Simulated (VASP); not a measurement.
# ScTa (Pm-3m) in VASP: further runs

The runs below take ScTa through single point, relaxation of cell and atoms, with r2SCAN.

Program: VASP 6.6.1. These are calculated values, not measurements. Logs are shortened: lines on timing, memory, paths and dates and some standing lists are left out, and cuts for length are marked.

**1. The cell of the first run**

The structure is cubic, space group Pm-3m (No. 221). The conventional cell has a = 3.417 Å, b = 3.417 Å, c = 3.417 Å, α = 90.00°, β = 90.00°, γ = 90.00°. Within 3.9 Å of Sc (site symmetry m-3m) lie 8 Ta at 2.96 Å and 6 Sc at 3.42 Å. Within 3.9 Å of Ta (site symmetry m-3m) lie 8 Sc at 2.96 Å and 6 Ta at 3.42 Å.

**2. Single point, r2SCAN**

The input, POSCAR:

```
ScTa
1.0
    3.4171239140      0.0000000000      0.0000000000
    0.0000000000      3.4171239140      0.0000000000
    0.0000000000      0.0000000000      3.4171239140
Sc Ta
1 1
Direct
    0.0000000000      0.0000000000      0.0000000000
    0.5000000000      0.5000000000      0.5000000000
```

The input, INCAR.step1:

```
PREC     = Accurate       # precision mode
ENCUT    = 520            # plane-wave cutoff, eV
ISMEAR   = 0              # smearing method
SIGMA    = 0.05           # smearing width, eV
LREAL    = F              # projectors in reciprocal space
LASPH    = T              # aspherical terms in the spheres
NELM     = 80             # most SCF steps
NBANDS   = 18             # bands
GGA      = PE             # functional
ALGO     = Normal         # electronic algorithm
EDIFF    = 1E-4           # SCF threshold, eV
LWAVE    = T              # write WAVECAR
LCHARG   = F              # write CHGCAR
```

The input, INCAR.step2:

```
PREC     = Accurate       # precision mode
ENCUT    = 520            # plane-wave cutoff, eV
EDIFF    = 1E-6           # SCF threshold, eV
ISMEAR   = 0              # smearing method
SIGMA    = 0.05           # smearing width, eV
LREAL    = F              # projectors in reciprocal space
LASPH    = T              # aspherical terms in the spheres
NELM     = 80             # most SCF steps
ALGO     = Normal         # electronic algorithm
ISIF     = 2              # what is computed and relaxed
LWAVE    = F              # write WAVECAR
LCHARG   = F              # write CHGCAR
METAGGA  = R2SCAN         # meta-GGA
LMIXTAU  = T            
NBANDS   = 18             # bands
ISTART   = 1
```

The input, KPOINTS:

```
regular mesh
0
Gamma
  7 7 7
```

Potentials or basis: VASP PAW PBE potentials, release 64 (Sc_sv, Ta_pv).

Command:

```
cat potpaw_PBE.64/Sc_sv/POTCAR potpaw_PBE.64/Ta_pv/POTCAR > POTCAR
cp INCAR.step1 INCAR
mpirun -np 1 vasp_std > vasp.out
cp INCAR.step2 INCAR
mpirun -np 1 vasp_std > vasp.out
```

OUTCAR:

```text
PREC = Accurate
   ENCUT = 520
   EDIFF = 1E-6
   ISMEAR = 0
   LREAL = F
   LASPH = T
   NELM = 80
   ISIF = 2
   METAGGA = R2SCAN
   ISTART = 1

 ion  position               nearest neighbor table
   1  0.000  0.000  0.000-   2 2.96   2 2.96   2 2.96   2 2.96   2 2.96   2 2.96   2 2.96   2 2.96

   2  0.500  0.500  0.500-   1 2.96   1 2.96   1 2.96   1 2.96   1 2.96   1 2.96   1 2.96   1 2.96

  LATTYP: Found a simple cubic cell.
 ALAT       =     3.4171239140

  Lattice vectors:

 A1 = (   3.4171239140,   0.0000000000,   0.0000000000)
 A2 = (   0.0000000000,   3.4171239140,   0.0000000000)
 A3 = (   0.0000000000,   0.0000000000,   3.4171239140)

Analysis of symmetry for initial positions (statically):
=====================================================================
 Subroutine PRICEL returns:
 Original cell was already a primitive cell.

 Routine SETGRP: Setting up the symmetry group for a
 simple cubic supercell.

 Subroutine GETGRP returns: Found 48 space group operations
 (whereof 48 operations were pure point group operations)
 out of a pool of 48 trial point group operations.

The static configuration has the point symmetry O_h .

Analysis of symmetry for dynamics (positions and initial velocities):
=====================================================================
 Subroutine PRICEL returns:
 Original cell was already a primitive cell.

 Routine SETGRP: Setting up the symmetry group for a
 simple cubic supercell.

 Subroutine GETGRP returns: Found 48 space group operations
 (whereof 48 operations were pure point group operations)
 out of a pool of 48 trial point group operations.

The dynamic configuration has the point symmetry O_h .

 Subroutine INISYM returns: Found 48 space group operations
 (whereof 48 operations are pure point group operations),
 and found     1 'primitive' translations

----------------------------------------------------------------------------------------

                                     Primitive cell

  volume of cell :      39.9009

  direct lattice vectors                    reciprocal lattice vectors
     3.417123914  0.000000000  0.000000000     0.292643763  0.000000000  0.000000000
     0.000000000  3.417123914  0.000000000     0.000000000  0.292643763  0.000000000
     0.000000000  0.000000000  3.417123914     0.000000000  0.000000000  0.292643763

  length of vectors
     3.417123914  3.417123914  3.417123914     0.292643763  0.292643763  0.292643763

  position of ions in fractional coordinates (direct lattice)
     0.000000000  0.000000000  0.000000000
     0.500000000  0.500000000  0.500000000

  ion indices of the primitive-cell ions
   primitive index   ion index
                 1           1
                 2           2

----------------------------------------------------------------------------------------

 KPOINTS: regular mesh

Automatic generation of k-mesh.
 Grid dimensions read from file:
 generate k-points for:    7    7    7

 Generating k-lattice:

  Cartesian coordinates                     Fractional coordinates (reciprocal lattice)
     0.041806252  0.000000000  0.000000000     0.142857143  0.000000000  0.000000000
     0.000000000  0.041806252  0.000000000     0.000000000  0.142857143  0.000000000
     0.000000000  0.000000000  0.041806252     0.000000000  0.000000000  0.142857143

  Length of vectors
     0.041806252  0.041806252  0.041806252

  Shift w.r.t. Gamma in fractional coordinates (k-lattice)
     0.000000000  0.000000000  0.000000000

 Subroutine IBZKPT returns following result:
 ===========================================

 Found     20 irreducible k-points:

 Following reciprocal coordinates:
            Coordinates               Weight
  0.000000  0.000000  0.000000      1.000000
  0.142857  0.000000  0.000000      6.000000
  0.285714  0.000000  0.000000      6.000000
  0.428571  0.000000  0.000000      6.000000
  0.142857  0.142857  0.000000     12.000000
  0.285714  0.142857  0.000000     24.000000
[... 12 lines left out ...]
  0.428571  0.428571  0.285714     24.000000
  0.428571  0.428571  0.428571      8.000000
   k-points           NKPTS =     20   k-points in BZ     NKDIM =     20   number of bands    NBANDS=     18
   number of dos      NEDOS =    301   number of ions     NIONS =      2
   total plane-waves  NPLWV =  21952
   dimension x,y,z NGX =    28 NGY =   28 NGZ =   28
   dimension x,y,z NGXF=    56 NGYF=   56 NGZF=   56
   ions per type =               1   1
   NGX,Y,Z   is equivalent  to a cutoff of  13.62, 13.62, 13.62 a.u.
   NGXF,Y,Z  is equivalent  to a cutoff of  27.24, 27.24, 27.24 a.u.
 SYSTEM =  unknown system
   PREC   = accura    normal or accurate (medium, high low for compatibility)
   ISTART =      1    job   : 0-new  1-cont  2-samecut
   ICHARG =      0    charge: 1-file 2-atom 10-const
   ISPIN  =      1    spin polarized calculation?
   LNONCOLLINEAR =      F non collinear calculations
   LSORBIT =      F    spin-orbit coupling
   LASPH  =      T    aspherical Exc in radial PAW
   ENCUT  =  520.0 eV  38.22 Ry    6.18 a.u.   6.35  6.35  6.35*2*pi/ulx,y,z
   NELM   =     80;   NELMIN=  2; NELMDL=  0     # of ELM steps
   EDIFF  = 0.1E-05   stopping-criterion for ELM
   LREAL  =      F    real-space projection
   EDIFFG = 0.1E-04   stopping-criterion for IOM
   NSW    =      0    number of steps for IOM
   IBRION =     -1    ionic relax: 0-MD 1-quasi-New 2-CG
   NFREE  =      0    steps in history (QN), initial steepest desc. (CG)
   ISIF   =      2    stress and relaxation
   ISYM   =      2    0-nonsym 1-usesym 2-fastsym
   POTIM  = 0.5000    time-step for ionic-motion
   TEBEG  =    0.0;   TEEND  =   0.0 temperature during run
   PSTRESS=    0.0 pullay stress
   NELECT =      22.0000    total number of electrons
   NUPDOWN=      -1.0000    fix difference up-down
   EMIN   =  10.00;   EMAX   =-10.00  energy-range for DOS
   EFERMI =   0.00;   METHOD = LEGACY
   ISMEAR =     0;   SIGMA  =   0.05  broadening in eV -4-tet -1-fermi 0-gaus
   EFERMI_NEDOS =   21; number of points for ismear=-14 and -15
   IALGO  =     38    algorithm
   IMIX   =      4    mixing-type and parameters
     AMIX     =   0.40;   BMIX     =  1.00
     AMIX_MAG =   1.60;   BMIX_MAG =  1.00
  volume/ion in A,a.u.               =      19.95       134.63
  Fermi-wavevector in a.u.,A,eV,Ry     =   1.342420  2.536805 24.518933  1.802091
  Thomas-Fermi vector in A             =   2.470575
   LORBIT       =      0    0 simple, 1 ext, 2 COOP (PROOUT), +10 PAW based schemes
   METAGGA = R2SCAN    functional components
   LHFCALC =     F    Hartree Fock is set to
   AEXX    =    0.0000 exact exchange contribution
   IVDW    =     0    specifies the selected vdW correction
   LEPSILON=     F    determine dielectric tensor
   LRPA    =     F    only Hartree local field effects (RPA)
 non-spin polarized calculation
 Gauss-broadening in eV      SIGMA  =   0.05
  energy-cutoff  :      520.00
  volume of cell :       39.90
 maximum number of plane-waves:      1092
 NGX is ok and might be reduce to    28
   NGX = 13   NGY = 13   NGZ = 13

 number of electron      22.0000001 magnetization

 Free energy of the ion-electron system (eV)
  ---------------------------------------------------
  ext. energy  EPLUGINS =         0.00000000
  ---------------------------------------------------
  free energy    TOTEN  =       -58.91181668 eV

  energy without entropy =      -58.90718905  energy(sigma->0) =      -58.90950286

 E-fermi :   4.8687     XC(G=0): -12.3730

 val. band max:        4.8419809416   @ k =   0.2857   0.2857   0.1429
 cond. band min:       4.8937245119   @ k =   0.4286   0.4286   0.2857
 fundamental gap:      0.0517435702
 Fermi energy:         4.8687189948

 k-point     1 :       0.0000    0.0000    0.0000
  band No.  band energies     occupation
      1     -45.6771      2.00000
      2     -30.4208      2.00000
      3     -30.4208      2.00000
      4     -30.4208      2.00000
      5     -23.3131      2.00000
      6     -23.3131      2.00000
[... 10 lines left out ...]
     17      10.6387      0.00000
     18      10.6387      0.00000

 k-point     2 :       0.1429    0.0000    0.0000
  band No.  band energies     occupation
      1     -45.6749      2.00000
      2     -30.4480      2.00000
      3     -30.4170      2.00000
      4     -30.4170      2.00000
      5     -23.3500      2.00000
      6     -23.3140      2.00000
[... 10 lines left out ...]
     17       9.5208      0.00000
     18      10.3771      0.00000

 k-point     3 :       0.2857    0.0000    0.0000
  band No.  band energies     occupation
      1     -45.6699      2.00000
      2     -30.5086      2.00000
      3     -30.4084      2.00000
      4     -30.4084      2.00000
      5     -23.4318      2.00000
      6     -23.3162      2.00000
[... 10 lines left out ...]
     17       9.3872      0.00000
     18       9.6985      0.00000

 k-point     4 :       0.4286    0.0000    0.0000
  band No.  band energies     occupation
      1     -45.6659      2.00000
      2     -30.5567      2.00000
      3     -30.4016      2.00000
      4     -30.4016      2.00000
      5     -23.4964      2.00000
      6     -23.3179      2.00000
[... 10 lines left out ...]
     17       8.8954      0.00000
     18       9.2950      0.00000

 k-point     5 :       0.1429    0.1429    0.0000
  band No.  band energies     occupation
      1     -45.6726      2.00000
      2     -30.4487      2.00000
      3     -30.4415      2.00000
      4     -30.4134      2.00000
      5     -23.3584      2.00000
      6     -23.3384      2.00000
[... 10 lines left out ...]
     17       8.8981      0.00000
     18      10.7388      0.00000

 k-point     6 :       0.2857    0.1429    0.0000
  band No.  band energies     occupation
      1     -45.6674      2.00000
      2     -30.5081      2.00000
      3     -30.4384      2.00000
      4     -30.4053      2.00000
      5     -23.4265      2.00000
      6     -23.3430      2.00000
[... 223 lines left out ...]
 k-point    17 :       0.2857    0.2857    0.2857
  band No.  band energies     occupation
      1     -45.6533      2.00000
      2     -30.4965      2.00000
      3     -30.4952      2.00000
      4     -30.4952      2.00000
      5     -23.4027      2.00000
      6     -23.4027      2.00000
[... 10 lines left out ...]
     17       9.2308      0.00000
     18      10.5798      0.00000

 k-point    18 :       0.4286    0.2857    0.2857
  band No.  band energies     occupation
      1     -45.6486      2.00000
      2     -30.5488      2.00000
      3     -30.4938      2.00000
      4     -30.4862      2.00000
      5     -23.4531      2.00000
      6     -23.4079      2.00000
[... 10 lines left out ...]
     17       9.6107      0.00000
     18      11.6271      0.00000

 k-point    19 :       0.4286    0.4286    0.2857
  band No.  band energies     occupation
      1     -45.6439      2.00000
      2     -30.5433      2.00000
      3     -30.5431      2.00000
      4     -30.4819      2.00000
      5     -23.4504      2.00000
      6     -23.4498      2.00000
[... 10 lines left out ...]
     17       9.6693      0.00000
     18      12.4172      0.00000

 k-point    20 :       0.4286    0.4286    0.4286
  band No.  band energies     occupation
      1     -45.6394      2.00000
      2     -30.5350      2.00000
      3     -30.5328      2.00000
      4     -30.5328      2.00000
      5     -23.4575      2.00000
      6     -23.4575      2.00000
[... 10 lines left out ...]
     17       9.6806      0.00000
     18      12.0131      0.00000

------------------------ aborting loop because EDIFF is reached ----------------------------------------

  FORCE on cell =-STRESS in cart. coord.  units (eV):
  Direction    XX          YY          ZZ          XY          YZ          ZX
  --------------------------------------------------------------------------------------
  -------------------------------------------------------------------------------------
  Total        0.1003719      0.1003719      0.1003719     -0.0000000     -0.0000000      0.0000000
  in kB        4.0303297      4.0303297      4.0303297     -0.0000000     -0.0000000      0.0000000
  external PRESSURE =       4.0303297 kB  Pullay stress =       0.0000000 kB

 VOLUME and BASIS-vectors are now :
 -----------------------------------------------------------------------------
  energy-cutoff  :      520.00
  volume of cell :       39.90
      direct lattice vectors                 reciprocal lattice vectors
     3.417123914  0.000000000  0.000000000     0.292643763  0.000000000  0.000000000
     0.000000000  3.417123914  0.000000000     0.000000000  0.292643763  0.000000000
     0.000000000  0.000000000  3.417123914     0.000000000  0.000000000  0.292643763

 POSITION                                       TOTAL-FORCE (eV/Angst)
 -----------------------------------------------------------------------------------
      0.00000      0.00000      0.00000         0.000000      0.000000      0.000000
      1.70856      1.70856      1.70856         0.000000      0.000000      0.000000
 -----------------------------------------------------------------------------------
    total drift:                               -0.000000      0.000000      0.000000

  FREE ENERGIE OF THE ION-ELECTRON SYSTEM (eV)
  ---------------------------------------------------
  free  energy   TOTEN  =       -58.9118166783 eV

  energy  without entropy=      -58.9071890466  energy(sigma->0) =      -58.90950286
```

It took 47 s on 1 thread of Intel Xeon 8259CL, shared host; peak memory 0.17 GiB.

Results:

```yaml
Free_energy: -58.9118 eV
Pressure: 0.4 GPa
Band_gap_on_the_k_mesh: zero (bands 11 and 12 overlap by 2.03 eV)
```

Levels at points of the mesh, in eV from the Fermi level:
| k point | band 6 | band 7 | band 8 | band 9 | band 10 | band 11 | band 12 | band 13 | band 14 | band 15 |
| --- | --- | --- | --- | --- | --- | --- | --- | --- | --- | --- |
| (0.00, 0.00, 0.00) | -28.18 | -28.18 | -7.03 | -2.78 | -2.78 | 1.45 | 1.45 | 1.45 | 4.01 | 4.01 |

Caveat: the PAW data sets were made with another functional, which shifts forces and pressure a little; spin-orbit coupling is left out, which moves the levels of the heavy elements.

**3. Relaxation of cell and atoms, r2SCAN**

This run uses another cell than the first one, of 21.25 Å³/atom.

The input, POSCAR:

```
ScTa
1.0
    3.4900000000      0.0000000000      0.0000000000
    0.0000000000      3.4900000000      0.0000000000
    0.0000000000      0.0000000000      3.4900000000
Sc Ta
1 1
Direct
    0.0000000000      0.0000000000      0.0000000000
    0.5000000000      0.5000000000      0.5000000000
```

The input, INCAR.step1:

```
ALGO = Normal
EDIFF = 1E-4
ENCUT = 600
GGA = PE
ISMEAR = 0
LASPH = True
LCHARG = False
LREAL = False
LWAVE = True
NELM = 80
PREC = Accurate
SIGMA = 0.05
```

The input, INCAR.step2:

```
ALGO = Normal
EDIFF = 1E-6
EDIFFG = -0.03
ENCUT = 600
IBRION = 2
ISIF = 3
ISMEAR = 0
ISTART = 1
LASPH = True
LCHARG = False
LMIXTAU = True
LREAL = False
LWAVE = False
METAGGA = R2SCAN
NELM = 80
NSW = 80
PREC = Accurate
SIGMA = 0.05
```

The input, KPOINTS:

```
k-points
0
Gamma
  7 7 7
```

Potentials or basis: VASP PAW PBE potentials, release 64 (Sc_sv, Ta_pv).

Command:

```
cat potpaw_PBE.64/Sc_sv/POTCAR potpaw_PBE.64/Ta_pv/POTCAR > POTCAR
cp INCAR.step1 INCAR
mpirun -np 1 vasp_std > vasp.out
cp INCAR.step2 INCAR
mpirun -np 1 vasp_std > vasp.out
```

Wall time 2 min (1 thread of Intel Xeon 8259CL, shared host); peak memory 0.18 GiB.

Results (log left out):

* Free energy: -58.9130 eV
* Relaxed volume: 20.04 Å³/atom
* Relaxed cell: a = 3.422 Å, b = 3.422 Å, c = 3.422 Å, α = 90.00°, β = 90.00°, γ = 90.00°
* Space group after relaxing (to 0.1 Å): Pm-3m (No. 221)
* Energy gained by relaxing: 22.5 meV/atom
* Ionic steps: 3
* Pressure after relaxing: -0.1 GPa
* Band gap on the k mesh: zero (bands 11 and 12 overlap by 2.02 eV)

The path:
| step | energy change (eV) | largest force (eV/Å) | pressure (GPa) | volume (Å³) |
| --- | --- | --- | --- | --- |
| 1 | 0.0000 | 0.0000 | -5.66 | 42.51 |
| 2 | -0.0094 | 0.0000 | 6.01 | 38.06 |
| 3 | -0.0450 | 0.0000 | -0.06 | 40.07 |

Final structure:
```
CELL_PARAMETERS angstrom
3.42207 0.00000 0.00000
0.00000 3.42207 0.00000
0.00000 0.00000 3.42207
ATOMIC_POSITIONS crystal
Sc 0.00000 0.00000 0.00000
Ta 0.50000 0.50000 0.50000
```

Levels at points of the mesh, in eV from the Fermi level:
```csv
k point,band 7,band 8,band 9,band 10,band 11,band 12,band 13,band 14
"(0.00, 0.00, 0.00)",-28.20,-7.02,-2.77,-2.77,1.44,1.44,1.44,4.00
```

Caveat: the PAW data sets were made with another functional, which shifts forces and pressure a little; spin-orbit coupling is left out, which moves the levels of the heavy elements.

The gap in the log of VASP goes by the Fermi energy; the results here count the filled bands.